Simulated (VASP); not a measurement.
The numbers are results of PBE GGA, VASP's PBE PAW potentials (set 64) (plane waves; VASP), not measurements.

VASP input:

### POSCAR
```
Zn36O35
1
    4.9323206922    -8.5430313976     0.0000000000
    4.9323206922     8.5430313976     0.0000000000
    0.0000000000     0.0000000000    10.5847753715
Zn O
36 35
Direct
  0.2222220000   0.1111110000   0.2500000000
  0.1111110000   0.2222220000   0.0000000000
  0.2222220000   0.1111110000   0.7500000000
  0.1111110000   0.2222220000   0.5000000000
  0.2222220000   0.4444440000   0.2500000000
  0.1111110000   0.5555560000   0.0000000000
  0.2222220000   0.4444440000   0.7500000000
  0.1111110000   0.5555560000   0.5000000000
  0.2222220000   0.7777780000   0.2500000000
  0.1111110000   0.8888890000   0.0000000000
  0.2222220000   0.7777780000   0.7500000000
  0.1111110000   0.8888890000   0.5000000000
  0.5555560000   0.1111110000   0.2500000000
  0.4444440000   0.2222220000   0.0000000000
  0.5555560000   0.1111110000   0.7500000000
  0.4422210000   0.2200640000   0.4968840000
  0.5546040000   0.4385200000   0.2463620000
  0.4444440000   0.5555560000   0.0000000000
  0.5555560000   0.4444440000   0.7500000000
  0.4396450000   0.5502230000   0.5034520000
  0.5555560000   0.7777780000   0.2500000000
  0.4444440000   0.8888890000   0.0000000000
  0.5555560000   0.7777780000   0.7500000000
  0.4444440000   0.8888890000   0.5000000000
  0.8888890000   0.1111110000   0.2500000000
  0.7777780000   0.2222220000   0.0000000000
  0.8888890000   0.1111110000   0.7500000000
  0.7777780000   0.2222220000   0.5000000000
  0.8888890000   0.4444440000   0.2500000000
  0.7777780000   0.5555560000   0.0000000000
  0.8888890000   0.4444440000   0.7500000000
  0.7760680000   0.5537430000   0.5038050000
  0.8888890000   0.7777780000   0.2500000000
  0.7777780000   0.8888890000   0.0000000000
  0.8888890000   0.7777780000   0.7500000000
  0.7777780000   0.8888890000   0.5000000000
  0.2222220000   0.1111110000   0.4410000000
  0.1111110000   0.2222220000   0.1910000000
  0.2222220000   0.1111110000   0.9410000000
  0.1111110000   0.2222220000   0.6910000000
  0.2222220000   0.4444440000   0.4410000000
  0.1111110000   0.5555560000   0.1910000000
  0.2222220000   0.4444440000   0.9410000000
  0.1111110000   0.5555560000   0.6910000000
  0.2222220000   0.7777780000   0.4410000000
  0.1111110000   0.8888890000   0.1910000000
  0.2222220000   0.7777780000   0.9410000000
  0.1111110000   0.8888890000   0.6910000000
  0.5555560000   0.1111110000   0.4410000000
  0.4444440000   0.2222220000   0.1910000000
  0.5555560000   0.1111110000   0.9410000000
  0.4444440000   0.2222220000   0.6910000000
  0.4444440000   0.5555560000   0.1910000000
  0.5555560000   0.4444440000   0.9410000000
  0.4444440000   0.5555560000   0.6910000000
  0.5555560000   0.7777780000   0.4410000000
  0.4444440000   0.8888890000   0.1910000000
  0.5555560000   0.7777780000   0.9410000000
  0.4444440000   0.8888890000   0.6910000000
  0.8888890000   0.1111110000   0.4410000000
  0.7777780000   0.2222220000   0.1910000000
  0.8888890000   0.1111110000   0.9410000000
  0.7777780000   0.2222220000   0.6910000000
  0.8888890000   0.4444440000   0.4410000000
  0.7777780000   0.5555560000   0.1910000000
  0.8888890000   0.4444440000   0.9410000000
  0.7777780000   0.5555560000   0.6910000000
  0.8888890000   0.7777780000   0.4410000000
  0.7777780000   0.8888890000   0.1910000000
  0.8888890000   0.7777780000   0.9410000000
  0.7777780000   0.8888890000   0.6910000000
```

**INCAR**
```
ALGO = Fast
EDIFF = 1E-5
EDIFFG = -0.03
ENCUT = 400
GGA = PE
IBRION = 2
ISIF = 2
ISMEAR = 0
ISPIN = 2
ISYM = 0
LASPH = T
LCHARG = F
LMAXMIX = 4
LORBIT = 10
LREAL = Auto
LWAVE = F
MAGMOM = 71*0.0282
NELECT = 640.0
NELM = 100
NELMIN = 4
NSW = 60
NUPDOWN = 2
PREC = Normal
SIGMA = 0.05
SYSTEM = Zn36O35
```

### KPOINTS
```
Automatic mesh
0
Gamma
1 1 1
0 0 0
```

POTCAR, in this order: Zn O (PBE.64 set). Program: vasp_gam.

What VASP printed:

File OSZICAR:
```
...
RMM:   7    -0.314363899309E+03    0.43563E-05   -0.37119E-05  1077   0.122E-02
   9 F= -.31436390E+03 E0= -.31434973E+03  d E =-.812030E-01  mag=     2.0000
       N       E                     dE             d eps       ncg     rms          rms(c)
DAV:   1    -0.314372654268E+03   -0.87506E-02   -0.19047E+01  1592   0.769E+00    0.568E-01
RMM:   2    -0.314388015252E+03   -0.15361E-01   -0.16633E-01  1540   0.910E-01    0.546E-01
RMM:   3    -0.314388924691E+03   -0.90944E-03   -0.19167E-02  1540   0.297E-01    0.310E-01
RMM:   4    -0.314388801289E+03    0.12340E-03   -0.27958E-03  1550   0.132E-01    0.239E-01
RMM:   5    -0.314388705325E+03    0.95964E-04   -0.91781E-04  1540   0.679E-02    0.807E-02
RMM:   6    -0.314388725740E+03   -0.20415E-04   -0.22160E-04  1514   0.268E-02    0.425E-02
RMM:   7    -0.314388720423E+03    0.53173E-05   -0.33048E-05  1058   0.121E-02
  10 F= -.31438872E+03 E0= -.31437453E+03  d E =-.248211E-01  mag=     2.0000
       N       E                     dE             d eps       ncg     rms          rms(c)
DAV:   1    -0.314388717310E+03    0.84304E-05   -0.23495E+00  1696   0.270E+00    0.204E-01
RMM:   2    -0.314390653020E+03   -0.19357E-02   -0.20884E-02  1540   0.319E-01    0.194E-01
RMM:   3    -0.314390768102E+03   -0.11508E-03   -0.24118E-03  1540   0.105E-01    0.109E-01
RMM:   4    -0.314390754294E+03    0.13808E-04   -0.35342E-04  1540   0.462E-02    0.833E-02
RMM:   5    -0.314390744825E+03    0.94696E-05   -0.11256E-04  1423   0.238E-02    0.279E-02
RMM:   6    -0.314390748296E+03   -0.34719E-05   -0.27826E-05  1039   0.918E-03
  11 F= -.31439075E+03 E0= -.31437655E+03  d E =-.268490E-01  mag=     2.0000
       N       E                     dE             d eps       ncg     rms          rms(c)
DAV:   1    -0.314391500923E+03   -0.75610E-03   -0.59174E+00  1584   0.453E+00    0.340E-01
RMM:   2    -0.314398815982E+03   -0.73151E-02   -0.78250E-02  1540   0.599E-01    0.232E-01
RMM:   3    -0.314399291892E+03   -0.47591E-03   -0.97514E-03  1540   0.215E-01    0.125E-01
RMM:   4    -0.314399271129E+03    0.20763E-04   -0.12151E-03  1559   0.851E-02    0.921E-02
RMM:   5    -0.314399231742E+03    0.39387E-04   -0.30595E-04  1530   0.408E-02    0.363E-02
RMM:   6    -0.314399240536E+03   -0.87933E-05   -0.96796E-05  1408   0.178E-02
  12 F= -.31439924E+03 E0= -.31438503E+03  d E =-.849224E-02  mag=     2.0000
       N       E                     dE             d eps       ncg     rms          rms(c)
DAV:   1    -0.314395002960E+03    0.42288E-02   -0.48063E+00  1592   0.408E+00    0.313E-01
RMM:   2    -0.314400975162E+03   -0.59722E-02   -0.63838E-02  1540   0.540E-01    0.213E-01
RMM:   3    -0.314401365031E+03   -0.38987E-03   -0.78991E-03  1540   0.194E-01    0.113E-01
RMM:   4    -0.314401354696E+03    0.10335E-04   -0.10012E-03  1557   0.771E-02    0.821E-02
RMM:   5    -0.314401326825E+03    0.27871E-04   -0.24766E-04  1522   0.369E-02    0.326E-02
RMM:   6    -0.314401334025E+03   -0.71997E-05   -0.76222E-05  1363   0.158E-02
  13 F= -.31440133E+03 E0= -.31438712E+03  d E =-.105857E-01  mag=     2.0000
       N       E                     dE             d eps       ncg     rms          rms(c)
DAV:   1    -0.314395860993E+03    0.54658E-02   -0.79729E+00  1592   0.522E+00    0.390E-01
RMM:   2    -0.314406837393E+03   -0.10976E-01   -0.11840E-01  1540   0.690E-01    0.231E-01
RMM:   3    -0.314407537084E+03   -0.69969E-03   -0.14690E-02  1540   0.254E-01    0.133E-01
RMM:   4    -0.314407516169E+03    0.20915E-04   -0.16965E-03  1557   0.978E-02    0.978E-02
RMM:   5    -0.314407452516E+03    0.63653E-04   -0.42693E-04  1531   0.469E-02    0.382E-02
RMM:   6    -0.314407463933E+03   -0.11417E-04   -0.13942E-04  1410   0.208E-02    0.223E-02
RMM:   7    -0.314407461363E+03    0.25699E-05   -0.20791E-05   970   0.920E-03
  14 F= -.31440746E+03 E0= -.31439325E+03  d E =-.612734E-02  mag=     2.0000
       N       E                     dE             d eps       ncg     rms          rms(c)
DAV:   1    -0.314405107005E+03    0.23569E-02   -0.22308E+00  1624   0.276E+00    0.203E-01
RMM:   2    -0.314408217638E+03   -0.31106E-02   -0.33500E-02  1540   0.368E-01    0.122E-01
RMM:   3    -0.314408412110E+03   -0.19447E-03   -0.41591E-03  1540   0.135E-01    0.723E-02
RMM:   4    -0.314408403832E+03    0.82774E-05   -0.48682E-04  1546   0.523E-02    0.533E-02
RMM:   5    -0.314408384337E+03    0.19495E-04   -0.12411E-04  1410   0.251E-02    0.206E-02
RMM:   6    -0.314408387910E+03   -0.35725E-05   -0.40577E-05  1145   0.111E-02
  15 F= -.31440839E+03 E0= -.31439418E+03  d E =-.705388E-02  mag=     2.0000
       N       E                     dE             d eps       ncg     rms          rms(c)
DAV:   1    -0.314403662993E+03    0.47213E-02   -0.48439E+00  1584   0.413E+00    0.343E-01
RMM:   2    -0.314411832707E+03   -0.81697E-02   -0.87576E-02  1540   0.606E-01    0.218E-01
RMM:   3    -0.314412346975E+03   -0.51427E-03   -0.10722E-02  1540   0.223E-01    0.113E-01
RMM:   4    -0.314412324436E+03    0.22539E-04   -0.12094E-03  1556   0.817E-02    0.920E-02
RMM:   5    -0.314412275918E+03    0.48518E-04   -0.31872E-04  1530   0.404E-02    0.334E-02
RMM:   6    -0.314412286104E+03   -0.10186E-04   -0.10642E-04  1420   0.185E-02    0.219E-02
RMM:   7    -0.314412283372E+03    0.27315E-05   -0.18537E-05   975   0.867E-03
  16 F= -.31441228E+03 E0= -.31439808E+03  d E =-.389546E-02  mag=     2.0000
       N       E                     dE             d eps       ncg     rms          rms(c)
DAV:   1    -0.314411996980E+03    0.28912E-03   -0.23714E-01  1704   0.916E-01    0.723E-02
RMM:   2    -0.314412413381E+03   -0.41640E-03   -0.44277E-03  1540   0.136E-01    0.482E-02
RMM:   3    -0.314412439312E+03   -0.25931E-04   -0.54493E-04  1529   0.501E-02    0.272E-02
RMM:   4    -0.314412437466E+03    0.18461E-05   -0.62649E-05  1332   0.185E-02
  17 F= -.31441244E+03 E0= -.31439823E+03  d E =-.404956E-02  mag=     2.0000
       N       E                     dE             d eps       ncg     rms          rms(c)
DAV:   1    -0.314408700068E+03    0.37392E-02   -0.36161E+00  1560   0.361E+00    0.285E-01
RMM:   2    -0.314414556422E+03   -0.58564E-02   -0.62260E-02  1540   0.512E-01    0.171E-01
RMM:   3    -0.314414939913E+03   -0.38349E-03   -0.77626E-03  1540   0.189E-01    0.927E-02
RMM:   4    -0.314414928435E+03    0.11479E-04   -0.85999E-04  1547   0.694E-02    0.711E-02
RMM:   5    -0.314414896358E+03    0.32076E-04   -0.22123E-04  1504   0.342E-02    0.268E-02
RMM:   6    -0.314414903144E+03   -0.67859E-05   -0.71990E-05  1328   0.154E-02
  18 F= -.31441490E+03 E0= -.31440070E+03  d E =-.246568E-02  mag=     2.0000
       N       E                     dE             d eps       ncg     rms          rms(c)
DAV:   1    -0.314413482432E+03    0.14139E-02   -0.87022E-01  1576   0.177E+00    0.145E-01
RMM:   2    -0.314414928776E+03   -0.14463E-02   -0.15362E-02  1540   0.253E-01    0.867E-02
RMM:   3    -0.314415027773E+03   -0.98997E-04   -0.19152E-03  1540   0.937E-02    0.457E-02
RMM:   4    -0.314415027210E+03    0.56374E-06   -0.21373E-04  1498   0.341E-02    0.348E-02
RMM:   5    -0.314415020533E+03    0.66763E-05   -0.51855E-05  1219   0.168E-02
  19 F= -.31441502E+03 E0= -.31440082E+03  d E =-.258307E-02  mag=     2.0000
       N       E                     dE             d eps       ncg     rms          rms(c)
DAV:   1    -0.314411219306E+03    0.38079E-02   -0.40481E+00  1592   0.381E+00    0.261E-01
RMM:   2    -0.314416013964E+03   -0.47947E-02   -0.51438E-02  1540   0.476E-01    0.160E-01
RMM:   3    -0.314416332369E+03   -0.31840E-03   -0.64091E-03  1540   0.172E-01    0.882E-02
RMM:   4    -0.314416322975E+03    0.93947E-05   -0.71735E-04  1546   0.637E-02    0.646E-02
RMM:   5    -0.314416301122E+03    0.21853E-04   -0.18962E-04  1507   0.316E-02    0.219E-02
RMM:   6    -0.314416306967E+03   -0.58455E-05   -0.55217E-05  1246   0.139E-02
  20 F= -.31441631E+03 E0= -.31440211E+03  d E =-.128643E-02  mag=     2.0000
```

OUTCAR:
```
------------------------ aborting loop because EDIFF is reached ----------------------------------------
  FORCE on cell =-STRESS in cart. coord.  units (eV):
  Direction    XX          YY          ZZ          XY          YZ          ZX
  --------------------------------------------------------------------------------------
  Total      -27.9828518    -27.4185254    -30.1702185     -0.0038167     -0.0010327     -0.0103790
  in kB      -50.2605926    -49.2469939    -54.1893682     -0.0068552     -0.0018549     -0.0186420
  external PRESSURE =     -51.2323182 kB  Pullay stress =       0.0000000 kB
  volume of cell :      892.02
      direct lattice vectors                 reciprocal lattice vectors
     4.932320692 -8.543031398  0.000000000     0.101372160 -0.058527234  0.000000000
     4.932320692  8.543031398  0.000000000     0.101372160  0.058527234  0.000000000
     0.000000000  0.000000000 10.584775371     0.000000000  0.000000000  0.094475316
  FREE ENERGIE OF THE ION-ELECTRON SYSTEM (eV)
  ---------------------------------------------------
  free  energy   TOTEN  =      -314.4163069673 eV

  energy  without entropy=     -314.3879035792  energy(sigma->0) =     -314.40210527

 total charge

# of ion       s       p       d       tot
------------------------------------------
    1        0.441   0.451   9.885  10.777
    2        0.443   0.453   9.882  10.778
    3        0.444   0.450   9.883  10.777
    4        0.440   0.448   9.887  10.776
    5        0.441   0.451   9.885  10.777
    6        0.443   0.452   9.881  10.777
    7        0.444   0.450   9.883  10.777
    8        0.447   0.451   9.881  10.779
    9        0.443   0.453   9.883  10.779
   10        0.443   0.453   9.881  10.777
   11        0.440   0.444   9.881  10.766
   12        0.447   0.450   9.881  10.779
   13        0.441   0.451   9.885  10.777
   14        0.445   0.453   9.882  10.780
   15        0.444   0.450   9.883  10.778
   16        0.502   0.451   9.864  10.817
   17        0.494   0.458   9.868  10.819
   18        0.445   0.453   9.882  10.780
   19        0.436   0.441   9.885  10.762
   20        0.502   0.451   9.864  10.817
   21        0.441   0.451   9.885  10.777
   22        0.443   0.452   9.881  10.777
   23        0.444   0.450   9.883  10.778
   24        0.447   0.451   9.881  10.779
   25        0.443   0.453   9.883  10.779
   26        0.443   0.453   9.882  10.778
   27        0.443   0.452   9.883  10.777
   28        0.440   0.449   9.887  10.776
   29        0.441   0.451   9.885  10.777
   30        0.445   0.453   9.882  10.780
   31        0.444   0.450   9.883  10.778
   32        0.502   0.451   9.864  10.817
   33        0.441   0.451   9.885  10.777
   34        0.443   0.454   9.882  10.778
   35        0.444   0.450   9.883  10.778
   36        0.440   0.449   9.887  10.776
   37        1.578   3.449   0.000   5.027
   38        1.575   3.451   0.000   5.026
   39        1.575   3.451   0.000   5.027
   40        1.575   3.451   0.000   5.026
   41        1.578   3.449   0.000   5.027
   42        1.575   3.450   0.000   5.025
   43        1.575   3.451   0.000   5.027
   44        1.576   3.445   0.000   5.021
   45        1.576   3.444   0.000   5.020
   46        1.575   3.450   0.000   5.025
   47        1.576   3.444   0.000   5.020
   48        1.576   3.445   0.000   5.021
   49        1.578   3.449   0.000   5.027
   50        1.577   3.449   0.000   5.026
   51        1.575   3.451   0.000   5.027
   52        1.578   3.443   0.000   5.021
   53        1.577   3.449   0.000   5.026
   54        1.577   3.437   0.000   5.014
   55        1.578   3.443   0.000   5.021
   56        1.578   3.449   0.000   5.028
   57        1.575   3.450   0.000   5.025
   58        1.575   3.452   0.000   5.027
   59        1.576   3.445   0.000   5.021
   60        1.574   3.453   0.000   5.028
   61        1.575   3.451   0.000   5.026
   62        1.575   3.449   0.000   5.024
   63        1.575   3.451   0.000   5.026
   64        1.578   3.449   0.000   5.027
   65        1.577   3.449   0.000   5.026
   66        1.575   3.451   0.000   5.027
   67        1.578   3.443   0.000   5.021
   68        1.578   3.449   0.000   5.027
   69        1.575   3.451   0.000   5.026
   70        1.575   3.452   0.000   5.027
   71        1.575   3.451   0.000   5.026
--------------------------------------------------
tot         71.335 136.935 355.726 563.996

 magnetization (x)

# of ion       s       p       d       tot
------------------------------------------
    1        0.007   0.000   0.008   0.016
    2        0.006   0.000   0.013   0.019
    3        0.007  -0.000   0.007   0.014
    4        0.008   0.000   0.004   0.012
    5        0.007   0.000   0.008   0.015
    6        0.006  -0.000   0.012   0.018
    7        0.007  -0.000   0.007   0.014
    8        0.009   0.000   0.002   0.012
    9        0.006   0.001   0.010   0.017
   10        0.006  -0.000   0.012   0.018
...
```
(Selected blocks of OUTCAR.)

File CONTCAR:
```
Zn36O35
   1.00000000000000
     4.9323206922000002   -8.5430313976000001    0.0000000000000000
     4.9323206922000002    8.5430313976000001    0.0000000000000000
     0.0000000000000000    0.0000000000000000   10.5847753714999993
  Zn              O
    36    35
Direct
     0.2205026528852669    0.1105064215050986    0.2484016391051974
     0.1095456050081945    0.2212927777267175    0.0012222288837819
     0.2181103387905788    0.1092911071754972    0.7533901481239689
     0.1089897270631265    0.2210330147995616    0.5023021779940650
     0.2205438259181945    0.4430528542990766    0.2484674039511398
     0.1115642573375075    0.5565289751802345    0.0016125801077382
     0.2180435414955560    0.4420046326945871    0.7534511795544511
     0.1105002787435627    0.5546286394921706    0.4995201431795116
     0.2220718939306172    0.7775346058105944    0.2508027301213905
     0.1116371474852987    0.8880529244226751    0.0015766225529997
     0.2220635696862621    0.7776194186821248    0.7499281572437368
     0.1105919528640879    0.8890514828659275    0.4995899615503204
     0.5566090302385192    0.1104194287691652    0.2484003475887583
     0.4422416844314030    0.2178295545921016    0.9963790140049870
     0.5577970235836586    0.1092495016226474    0.7534187133784883
     0.4235389260657639    0.1803113929945659    0.5138714358646943
     0.5554871763841503    0.4442910387833169    0.2100561437653781
     0.4421675978237346    0.5575756284216642    0.9965471939911670
     0.5553711659378980    0.4442555465223295    0.7523843188335444
     0.4234108274349995    0.5762756385996921    0.5138897484195966
     0.5565527195919515    0.7789977902889269    0.2485089078103969
     0.4431002394602318    0.8880552602886851    0.0016008693542676
     0.5577722681797187    0.7816282588928740    0.7534614057138075
     0.4450670581853526    0.8891031635209662    0.4996559205338212
     0.8887184922203419    0.1107890283602234    0.2509747351615739
     0.7783928102163352    0.2212822104286218    0.0012186155269036
     0.8887640613923256    0.1108918219246667    0.7506606573446704
     0.7786517211318930    0.2209568163507485    0.5023406834952332
     0.8891502992984796    0.4429471330336570    0.2484343598227615
     0.7819959374230601    0.5575856701356013    0.9964995011594311
     0.8904984136423354    0.4419272275281114    0.7534424358875463
     0.8193064221324815    0.5761314240354487    0.5138947139749492
     0.8890492302842238    0.7790551100203318    0.2484782030248190
     0.7783215714317591    0.8900093777475765    0.0012632758522508
     0.8904207788458842    0.7816800118995233    0.7534300681908969
     0.7785832826060175    0.8906519831189763    0.5022473038266370
     0.2221888343590982    0.1126422967677798    0.4385267369082476
     0.1103999846376994    0.2217105623314199    0.1902972668526139
     0.2208329721194433    0.1101991942658043    0.9414153383461694
     0.1112689985492504    0.2222585740975623    0.6905638005425062
     0.2219789985181889    0.4425245177827871    0.4385170652937181
     0.1112366689249115    0.5558289143233753    0.1909322864592925
     0.2208284596282025    0.4436158325690256    0.9414448794280469
     0.1107818994159987    0.5550888839403857    0.6887569116916752
     0.2221495635416453    0.7776261098261986    0.4407754403891433
     0.1111517707748198    0.8883494936813909    0.1909500512018270
     0.2221097275765385    0.7775386936713262    0.9394755624338582
     0.1107733264613685    0.8888841531387928    0.6888402816196086
     0.5572003059022090    0.1126076125609214    0.4384711623492930
     0.4436005421634173    0.2205637796127975    0.1898675428051050
     0.5560492351739270    0.1102285861389303    0.9413998880550765
     0.4443347225894417    0.2220410240203304    0.6931841220358367
     0.4435863050575798    0.5559902236977629    0.1899126410918933
     0.5554612395501690    0.4442708992376931    0.9435197532462150
     0.4442890352328458    0.5553942437767079    0.6931865703535699
     0.5570310185425764    0.7775427088439324    0.4385200339303184
     0.4437296411269001    0.8882912562486349    0.1909532645013442
     0.5560747585253755    0.7788982357590716    0.9414220128965487
     0.4446644340576111    0.8888868990729040    0.6888711384029843
     0.8887422580866752    0.1107918590297246    0.4399790147295699
     0.7779035751785781    0.2216805960071466    0.1902803746467169
     0.8887233751821070    0.1107997528738769    0.9396727964839218
     0.7775542622310855    0.2222006427866767    0.6905930297165178
     0.8869630651565253    0.4424413020540277    0.4385294338315275
     0.7791580326505173    0.5560475166731556    0.1899097286554945
     0.8893975865291497    0.4436188283713950    0.9414361614894994
     0.7776339361534929    0.5553673349769385    0.6932604131276789
     0.8869989593471654    0.7774453970925741    0.4385112826625254
     0.7778343418334975    0.8891032916195816    0.1902891525185725
     0.8895290079365007    0.7789219317343480    0.9413941856083277
     0.7774656281347198    0.8884299788803274    0.6905201307999654
```

At this cut-off the stress carries a Pulay error, which pulls relaxed volumes low. The cell is charged, with a uniform compensating background, so the total energy and the printed pressure depend on the arbitrary zero of the potential, and the pressure isn't a physical one. The supercell is sampled at Γ alone, which is coarse: total energies, pressure and levels can be off, energies of defects by several tenths of an eV.

The cell is a supercell with a defect, built from ZnO (wurtzite): vac_O, charge +2. NUPDOWN = 2 holds it in a triplet, which is an excited state: the ground state of this vacancy at +2 is a closed-shell singlet. The energy and the relaxed positions are those of the triplet.
